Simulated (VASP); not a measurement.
**A VASP study of BiB (SCAN + D3): structure first, properties next**

Wanted: the relaxed cell of BiB and its properties. The steps: rough relaxation of the start cell, full relaxation (SCAN + D3), single point with fields (SCAN + D3), band structure (SCAN + D3), total and projected DOS (SCAN + D3), zone-centre phonons (SCAN + D3), band structure (SCAN + D3 + SOC) and density of states (SCAN + D3), changed input. The cell is invented: it takes the structure of COD entry 9008835, BP (space group 216 there), with some of its atoms replaced by other elements, volume scaled by an estimate. It may not be a known or stable phase.

Method: SCAN with D3; plane waves and PAW (Bi_d, B), in the first sound run; inputs show where later runs differ, in VASP 6.6.1.

### 1. Starting point

Before any relaxation, the start is as follows. It takes space group F-43m (No. 216, cubic). Conventional cell: a = 4.828 Å, b = 4.828 Å, c = 4.828 Å, α = 90.00°, β = 90.00°, γ = 90.00°. Bi has 4 B at 2.09 Å nearest. Nearest to B lie 4 Bi at 2.09 Å. It derives from BP. it takes the structure of COD entry 9008835, BP (space group 216 there), with some of its atoms replaced by other elements, volume scaled by an estimate. Farther neighbours are not listed.

### 2. Rough relaxation of the start cell

The start is only an estimate, so a cheap relaxation brings it near a minimum before any careful run. SCAN adds the kinetic-energy density; it is numerically more delicate than r2SCAN. A dispersion term adds the long-range attraction that semilocal functionals lack. D3 makes the C6 coefficients depend on coordination; zero damping switches the term off at short range.

INCAR

```
SYSTEM = BiB
PREC = Normal
ENCUT = 420
EDIFF = 1E-05
NELM = 60
ISMEAR = 0
SIGMA = 0.05
LREAL = .FALSE.
ALGO = Normal
METAGGA = SCAN
IVDW = 11
LASPH = .TRUE.
NBANDS = 15
LORBIT = 11
LWAVE = .FALSE.
LCHARG = .FALSE.
IBRION = 2
NSW = 40
ISIF = 3
EDIFFG = -0.04
```

POSCAR

```
BiB
1.0
    0.0000000000      2.4138550000      2.4138550000
    2.4138550000      0.0000000000      2.4138550000
    2.4138550000      2.4138550000      0.0000000000
Bi B
1 1
Direct
    0.2500000000      0.2500000000      0.2500000000
    0.0000000000      0.0000000000      0.0000000000
```

KPOINTS

```
Automatic mesh
0
Gamma
6 6 6
0 0 0
```

Potentials, in the order of the species: Bi_d and B (PBE family, release 64).

On the command line:

```bash
mpirun -np 1 vasp_std
```

The log of the run:

```text
[banner, memory and clock lines left out]
running    1 mpi-ranks, on    1 nodes
 distrk:  each k-point on    1 cores,    1 groups
 distr:  one band on    1 cores,    1 groups

 POSCAR found type information on POSCAR BiB
 POSCAR found :  2 types and       2 ions
|                                                                             |
|               ----> ADVICE to this user running VASP <----                  |
|                                                                             |
|     You enforced a specific xc type in the INCAR file but a different       |
|     [... a line on the potential file left out ...]
|     I HOPE YOU KNOW WHAT YOU ARE DOING!                                     |
|                                                                             |

 LDA part: xc-table for (None), standard interpolation
 POSCAR, INCAR and KPOINTS ok, starting setup
 FFT: planning ... GRIDC
 FFT: planning ... GRID_SOFT
 FFT: planning ... GRID
 WAVECAR not read
 entering main loop
       N       E                     dE             d eps       ncg     rms          rms(c)
DAV:   1     0.543903598071E+02    0.54390E+02   -0.93694E+03   487   0.147E+03
DAV:   2    -0.799135782018E+02   -0.13430E+03   -0.12915E+03   522   0.355E+02
DAV:   3    -0.872985885944E+02   -0.73850E+01   -0.73549E+01   620   0.863E+01
DAV:   4    -0.874229079622E+02   -0.12432E+00   -0.12430E+00   574   0.119E+01
DAV:   5    -0.874268921820E+02   -0.39842E-02   -0.39842E-02   685   0.202E+00    0.577E+00
DAV:   6    -0.822764340147E+02    0.51505E+01   -0.29874E+00   592   0.306E+01    0.211E+00
DAV:   7    -0.822944269897E+02   -0.17993E-01   -0.51957E-01   480   0.649E+00    0.109E+00
DAV:   8    -0.823004493460E+02   -0.60224E-02   -0.67480E-02   602   0.256E+00    0.278E-01
DAV:   9    -0.823005794665E+02   -0.13012E-03   -0.40937E-03   586   0.603E-01    0.126E-01
DAV:  10    -0.823007755570E+02   -0.19609E-03   -0.12948E-03   557   0.381E-01    0.432E-02
DAV:  11    -0.823007134529E+02    0.62104E-04   -0.16282E-04   578   0.991E-02    0.114E-02
DAV:  12    -0.823007067858E+02    0.66671E-05   -0.63833E-06   443   0.286E-02
   1 F= -.82502901E+02 E0= -.82502901E+02  d E =-.825029E+02
 curvature:   0.00 expect dE= 0.000E+00 dE for cont linesearch  0.000E+00
 trial: gam= 0.00000 g(F)=  0.104E-40 g(S)=  0.108E+02 ort = 0.000E+00 (trialstep = 0.100E+01)
 search vector abs. value=  0.108E+02
 bond charge predicted
       N       E                     dE             d eps       ncg     rms          rms(c)
DAV:   1    -0.156996951102E+03   -0.74696E+02   -0.39726E+03   536   0.130E+03    0.409E+01
DAV:   2    -0.102833055150E+03    0.54164E+02   -0.22696E+02   571   0.151E+02    0.211E+01
DAV:   3    -0.833019618578E+02    0.19531E+02   -0.60551E+01   558   0.879E+01    0.184E+00
DAV:   4    -0.830592805358E+02    0.24268E+00   -0.34639E+00   586   0.122E+01    0.181E+00
DAV:   5    -0.835513213626E+02   -0.49204E+00   -0.14931E+00   635   0.141E+01    0.173E+00
DAV:   6    -0.831252533398E+02    0.42607E+00   -0.10230E+00   718   0.949E+00    0.397E-01
DAV:   7    -0.831201859850E+02    0.50674E-02   -0.77286E-02   529   0.186E+00    0.411E-01
DAV:   8    -0.831313016136E+02   -0.11116E-01   -0.11623E-02   585   0.608E-01    0.630E-01
DAV:   9    -0.831087322973E+02    0.22569E-01   -0.37803E-02   508   0.220E+00    0.159E-01
DAV:  10    -0.831080483389E+02    0.68396E-03   -0.70857E-03   557   0.545E-01    0.590E-02
DAV:  11    -0.831084463208E+02   -0.39798E-03   -0.75333E-04   508   0.191E-01    0.854E-02
DAV:  12    -0.831083026181E+02    0.14370E-03   -0.33867E-04   557   0.169E-01    0.454E-02
DAV:  13    -0.831082060093E+02    0.96609E-04   -0.73037E-04   522   0.130E-01    0.219E-02
DAV:  14    -0.831081822279E+02    0.23781E-04   -0.10582E-04   487   0.126E-01    0.765E-03
DAV:  15    -0.831081795200E+02    0.27079E-05   -0.27994E-05   504   0.275E-02
   2 F= -.83206417E+02 E0= -.83205280E+02  d E =-.703517E+00
[...]
3 F= -.84439042E+02 E0= -.84439040E+02  d E =-.193614E+01
[...]
4 F= -.84443557E+02 E0= -.84443557E+02  d E =-.194066E+01
 curvature:  -0.22 expect dE=-0.595E-03 dE for cont linesearch -0.595E-03
 ZBRENT: interpolating
 opt :   0.4369  next Energy=   -84.444571 (dE=-0.194E+01)
 bond charge predicted
       N       E                     dE             d eps       ncg     rms          rms(c)
DAV:   1    -0.843216236951E+02   -0.17491E-01   -0.39825E-01   613   0.111E+01    0.617E-01
DAV:   2    -0.843073400096E+02    0.14284E-01   -0.39618E-02   515   0.331E+00    0.294E-01
DAV:   3    -0.843040444188E+02    0.32956E-02   -0.94094E-03   585   0.137E+00    0.389E-02
DAV:   4    -0.843040061560E+02    0.38263E-04   -0.72683E-04   613   0.275E-01    0.258E-02
DAV:   5    -0.843038555914E+02    0.15056E-03   -0.14664E-04   565   0.959E-02    0.862E-03
DAV:   6    -0.843037961823E+02    0.59409E-04   -0.21499E-05   557   0.424E-02    0.698E-03
DAV:   7    -0.843038044907E+02   -0.83084E-05   -0.10224E-05   324   0.230E-02
   5 F= -.84444504E+02 E0= -.84444504E+02  d E =-.194160E+01
 curvature:  -0.38 expect dE=-0.300E-05 dE for cont linesearch -0.300E-05
 trial: gam=-0.00085 g(F)=  0.179E-42 g(S)=  0.785E-05 ort = 0.920E-02 (trialstep = 0.887E+00)
 search vector abs. value=  0.106E-09
 reached required accuracy - stopping structural energy minimisation
```

Elapsed: 2 min, on 1 MPI rank of AMD EPYC 7R43, shared host; peak memory 0.1 GiB.

Lines that name or quote the potential files are left out of all logs, and their timing lines are given in words.

Parts of OUTCAR (step 2):

```text
ion  position               nearest neighbor table
   1  0.250  0.250  0.250-   2 2.09   2 2.09   2 2.09   2 2.09
   2  0.000  0.000  0.000-   1 2.09   1 2.09   1 2.09   1 2.09

  LATTYP: Found a face centered cubic cell.
 ALAT       =     4.8277100000

 Subroutine GETGRP returns: Found 24 space group operations
 (whereof 24 operations were pure point group operations)

The static configuration has the point symmetry T_d .

 Found     16 irreducible k-points:

   k-points           NKPTS =     16   k-points in BZ     NKDIM =     16   number of bands    NBANDS=     15

   dimension x,y,z NGX =    18 NGY =   18 NGZ =   18
   dimension x,y,z NGXF=    36 NGYF=   36 NGZF=   36

   ENCUT  =  420.0 eV  30.87 Ry    5.56 a.u.   5.70  5.70  5.70*2*pi/ulx,y,z

   NELECT =      18.0000    total number of electrons

 k-points in reciprocal lattice and weights: Automatic mesh
   0.00000000  0.00000000  0.00000000       0.005
   0.16666667  0.00000000  0.00000000       0.037
   0.33333333  0.00000000  0.00000000       0.037
   0.50000000  0.00000000  0.00000000       0.019
   0.16666667  0.16666667  0.00000000       0.028
   0.33333333  0.16666667  0.00000000       0.111
   0.50000000  0.16666667  0.00000000       0.111
  -0.33333333  0.16666667  0.00000000       0.111
  -0.16666667  0.16666667  0.00000000       0.056
[...]
-0.33333333  0.33333333  0.16666667       0.111
  -0.33333333  0.50000000  0.16666667       0.056

 Edisp (eV)   -0.13942

 average (electrostatic) potential at core
       1-109.7793       2 -27.6922

 E-fermi :   7.4621

 k-point     1 :       0.0000    0.0000    0.0000
  band No.  band energies     occupation
    ...
      5     -16.3420      2.00000
      6      -7.7692      2.00000
      7       7.2625      2.00000
      8       7.2628      2.00000
      9       7.2629      2.00000
     10       7.6537      0.00000
     11      10.0964      0.00000
     12      10.0972      0.00000
     13      10.0972      0.00000
     14      14.1650      0.00000
    ...

 k-point     2 :       0.1667    0.0000    0.0000
  band No.  band energies     occupation
    ...
      5     -16.3413      2.00000
      6      -7.3917      2.00000
      7       4.0232      2.00000
      8       6.6188      2.00000
      9       6.6191      2.00000
     10       8.3486      0.00000
     11      10.8545      0.00000
     12      10.8552      0.00000
     13      11.3554      0.00000
     14      15.7351      0.00000
    ...

 k-point     3 :       0.3333    0.0000    0.0000
  band No.  band energies     occupation
    ...
      5     -16.3299      2.00000
      6      -6.3691      2.00000
      7       0.6731      2.00000
      8       5.7973      2.00000
      9       5.7977      2.00000
     10       7.9533      0.00000
     11      11.5639      0.00000
     12      11.5645      0.00000
     13      13.2965      0.00000
     14      15.6354      0.00000
    ...

 Edisp (eV)   -0.14070

  Total       0.01042     0.01042     0.01042    -0.00000    -0.00000     0.00000
  in kB       0.41274     0.41274     0.41274    -0.00000    -0.00000     0.00000
  external pressure =        0.41 kB  Pullay stress =        0.00 kB

  energy-cutoff  :      420.00
  volume of cell :       40.44
      direct lattice vectors                 reciprocal lattice vectors
    -0.000000000  2.724337976  2.724337976    -0.183530826  0.183530826  0.183530826
     2.724337976  0.000000000  2.724337976     0.183530826 -0.183530826  0.183530826
     2.724337976  2.724337976 -0.000000000     0.183530826  0.183530826 -0.183530826

 POSITION                                       TOTAL-FORCE (eV/Angst)
 -----------------------------------------------------------------------------------
      1.36217      1.36217      1.36217        -0.000000     -0.000000     -0.000000
      0.00000      0.00000      0.00000         0.000000      0.000000      0.000000
 -----------------------------------------------------------------------------------
    total drift:                                0.000056      0.000056      0.000042

  FREE ENERGIE OF THE ION-ELECTRON SYSTEM (eV)
  ---------------------------------------------------
  free  energy   TOTEN  =       -84.4445042762 eV

  energy  without entropy=      -84.4445042761  energy(sigma->0) =      -84.44450428

 reached required accuracy - stopping structural energy minimisation

 total charge
# of ion       s       p       d       tot
------------------------------------------
    1        1.444   1.603   9.955  13.002
    2        0.680   1.002   0.000   1.682
--------------------------------------------------
tot          2.123   2.605   9.955  14.684

[... 3 further parts left out ...]
```

The gap is read on the k-mesh alone, so it is an upper bound where the band edges lie off the mesh. This relaxation is a rough one on cheap settings, only to bring the start near its minimum. The PAW data sets were made with PBE, which is usual practice but a small mismatch for other functionals. After so large a change of volume the plane waves of the start cell no longer fit, so the final stress carries a basis-set error. The run keeps the 24 symmetry operations of its start, so it cannot find a distortion of lower symmetry.

Relaxation path:

| step | energy less that of the first step (eV) | largest force (eV/Å) | pressure (GPa) | volume (Å³) |
| --- | --- | --- | --- | --- |
| 1 | 0.0000 | 0.0000 | 69.52 | 28.13 |
| 2 | -0.7035 | 0.0000 | -13.10 | 61.01 |
| 3 | -1.9361 | 0.0000 | -1.79 | 41.36 |
| 4 | -1.9407 | 0.0000 | -0.75 | 40.82 |
| 5 | -1.9416 | 0.0000 | 0.04 | 40.44 |

| cell as run | before | after | change |
| --- | --- | --- | --- |
| a (Å) | 3.414 | 3.853 | +12.9 % |
| b (Å) | 3.414 | 3.853 | +12.9 % |
| c (Å) | 3.414 | 3.853 | +12.9 % |
| volume (Å³/atom) | 14.06 | 20.22 | +43.8 % |

The relaxed structure:

```xyz
2
Lattice="0.0000 2.7243 2.7243 2.7243 0.0000 2.7243 2.7243 2.7243 0.0000" Properties=species:S:1:pos:R:3 pbc="T T T"
Bi    1.3622    1.3622    1.3622
B     0.0000    0.0000    0.0000
```

A gap read on the k-mesh alone can miss the band edges.

Numbers from this step:

| Quantity | Value |
| --- | --- |
| electrons | 18 |
| bands | 15 |
| irreducible k-points | 16 |
| symmetry operations | 24 |
| free energy (TOTEN) | -84.4445 eV |
| Fermi energy | 7.462 eV |
| pressure | 0.04127 GPa |
| metallic | no |
| valence top at k | 0, 0, 0 |
| conduction bottom at k | 0, 0, 0 |
| least direct gap at k | 0, 0, 0 |
| SCF cycles over all ionic steps | 52 |
| gap on the k-mesh | 0.3908 eV |
| least direct gap on the k-mesh | 0.3908 eV |

It ends with forces that vanish by symmetry and a pressure of 0.04 GPa.

(Part 1 of 5 ends here.)

[Lines on the potential files, build, host, timing and source positions are cut from VASP's logs without a mark.]

[Logs are printed without paths, hosts, clocks, repeated set-up lines and the standing remarks that a program may print on its own settings, such as how far it seeks lower states.]

[Hosts, paths, dates, database ids (printed as entryN), source tags and the programs' standing remarks are cut or masked in the printed files.]

[A measured line is paired with the nearest computed mode of its activity, which favours agreement.]

[In band tables of VASP the shares of atoms and orbitals are scaled to a sum of 1 inside the atoms' spheres.]
